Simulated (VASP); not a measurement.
Computed with PBE GGA, VASP's PBE PAW potentials (set 64) (plane waves; VASP).

The input files of a VASP run:

**KPOINTS**
```
Automatic mesh
0
G
9 9 9
```

### INCAR
```
SYSTEM = Ni
PREC = Accurate; ENCUT = 400; LREAL = .FALSE.
LASPH = .TRUE.
EDIFF = 1E-6; NELM = 100; ALGO = Normal
LMAXMIX = 4
ISMEAR = 0; SIGMA = 0.05
GGA = PE
MAGMOM = 0.6 2*-0.6 0.6 -0.6 2*0.6 -0.6
ISPIN = 2
ISIF = 2
LWAVE = .FALSE.; LCHARG = .FALSE.; LORBIT = 11
```

POSCAR:
```
Ni
1
    0.0000000000     3.5126729369     3.5126729369
    3.5126729369     0.0000000000     3.5126729369
    3.5126729369     3.5126729369    -0.0000000000
Ni
8
Direct
  0.0000000000   0.0000000000   0.0000000000
  0.0000000000   0.0000000000   0.5000000000
  0.0000000000   0.5000000000   0.0000000000
  0.0000000000   0.5000000000   0.5000000000
  0.5000000000   0.0000000000   0.0000000000
  0.5000000000   0.0000000000   0.5000000000
  0.5000000000   0.5000000000   0.0000000000
  0.5000000000   0.5000000000   0.5000000000
```

POTCAR, in this order: Ni (PBE.64 set). Program: vasp_std.

Output

### OSZICAR
```
       N       E                     dE             d eps       ncg     rms          rms(c)
DAV:   1     0.542894773662E+03    0.54289E+03   -0.29461E+04 16400   0.200E+03
DAV:   2    -0.537896234558E+01   -0.54827E+03   -0.52971E+03 16360   0.407E+02
DAV:   3    -0.506265297091E+02   -0.45248E+02   -0.40608E+02 17408   0.153E+02
DAV:   4    -0.515995957883E+02   -0.97307E+00   -0.95502E+00 17096   0.250E+01
DAV:   5    -0.516240276736E+02   -0.24432E-01   -0.24428E-01 22584   0.285E+00    0.278E+01
DAV:   6    -0.460473332804E+02    0.55767E+01   -0.92602E+01 16376   0.100E+02    0.172E+01
DAV:   7    -0.434826302582E+02    0.25647E+01   -0.15566E+01 17224   0.425E+01    0.493E+00
DAV:   8    -0.433900622139E+02    0.92568E-01   -0.14796E-01 17976   0.308E+00    0.233E+00
DAV:   9    -0.433718389469E+02    0.18223E-01   -0.18319E-02 18728   0.105E+00    0.805E-01
DAV:  10    -0.433654847911E+02    0.63542E-02   -0.51740E-03 21920   0.634E-01    0.131E-01
DAV:  11    -0.433656452415E+02   -0.16045E-03   -0.93331E-04 16456   0.340E-01    0.759E-02
DAV:  12    -0.433656609393E+02   -0.15698E-04   -0.45009E-05 23200   0.863E-02    0.365E-02
DAV:  13    -0.433656587084E+02    0.22309E-05   -0.20832E-05 24328   0.554E-02    0.131E-02
DAV:  14    -0.433656610971E+02   -0.23887E-05   -0.61397E-06 16232   0.279E-02    0.869E-03
DAV:  15    -0.433656598259E+02    0.12712E-05   -0.47547E-07  8376   0.949E-03    0.252E-03
DAV:  16    -0.433656594692E+02    0.35676E-06   -0.25295E-07  8360   0.486E-03
   1 F= -.43365659E+02 E0= -.43351131E+02  d E =-.290566E-01  mag=     0.0000
```

File OUTCAR:
```
------------------------ aborting loop because EDIFF is reached ----------------------------------------
  FORCE on cell =-STRESS in cart. coord.  units (eV):
  Direction    XX          YY          ZZ          XY          YZ          ZX
  --------------------------------------------------------------------------------------
  Total       -0.3032618     -0.3032618     -0.3032618      0.1495950      0.1495950      0.1495950
  in kB       -5.6051222     -5.6051222     -5.6051222      2.7649319      2.7649319      2.7649319
  external PRESSURE =      -5.6051222 kB  Pullay stress =       0.0000000 kB
  volume of cell :       86.68
      direct lattice vectors                 reciprocal lattice vectors
     0.000000000  3.512672937  3.512672937    -0.142341746  0.142341746  0.142341746
     3.512672937  0.000000000  3.512672937     0.142341746 -0.142341746  0.142341746
     3.512672937  3.512672937  0.000000000     0.142341746  0.142341746 -0.142341746
 POSITION                                       TOTAL-FORCE (eV/Angst)
 -----------------------------------------------------------------------------------
      0.00000      0.00000      0.00000         0.000000     -0.000000     -0.000000
      1.75634      1.75634      0.00000        -0.000000      0.000000     -0.000000
      1.75634      0.00000      1.75634        -0.000000      0.000000     -0.000000
      3.51267      1.75634      1.75634        -0.000000      0.000000     -0.000000
      0.00000      1.75634      1.75634        -0.000000      0.000000      0.000000
      1.75634      3.51267      1.75634        -0.000000     -0.000000     -0.000000
      1.75634      1.75634      3.51267         0.000000     -0.000000      0.000000
      3.51267      3.51267      3.51267        -0.000000      0.000000      0.000000
 -----------------------------------------------------------------------------------
    total drift:                                0.000000      0.000000      0.000000
  FREE ENERGIE OF THE ION-ELECTRON SYSTEM (eV)
  ---------------------------------------------------
  free  energy   TOTEN  =       -43.3656594692 eV

  energy  without entropy=      -43.3366028929  energy(sigma->0) =      -43.35113118

 total charge

# of ion       s       p       d       tot
------------------------------------------
    1        0.496   0.497   8.323   9.316
    2        0.496   0.497   8.323   9.316
    3        0.496   0.497   8.323   9.316
    4        0.496   0.497   8.323   9.316
    5        0.496   0.497   8.323   9.316
    6        0.496   0.497   8.323   9.316
    7        0.496   0.497   8.323   9.316
    8        0.496   0.497   8.323   9.316
--------------------------------------------------
tot          3.969   3.975  66.587  74.531

 magnetization (x)

# of ion       s       p       d       tot
------------------------------------------
    1       -0.001   0.000   0.274   0.272
    2        0.001  -0.000  -0.274  -0.272
    3        0.001  -0.000  -0.274  -0.272
    4       -0.001   0.000   0.274   0.272
    5        0.001  -0.000  -0.274  -0.272
    6       -0.001   0.000   0.274   0.272
    7       -0.001   0.000   0.274   0.272
    8        0.001  -0.000  -0.274  -0.272
--------------------------------------------------
tot          0.000   0.000  -0.000  -0.000
```
(Selected blocks of OUTCAR.)

The crystal is fcc Ni in an antiferromagnetic order set through MAGMOM, not in its ferromagnetic ground state. The cell was relaxed before this run and held fixed here, and it is under stress in this order.
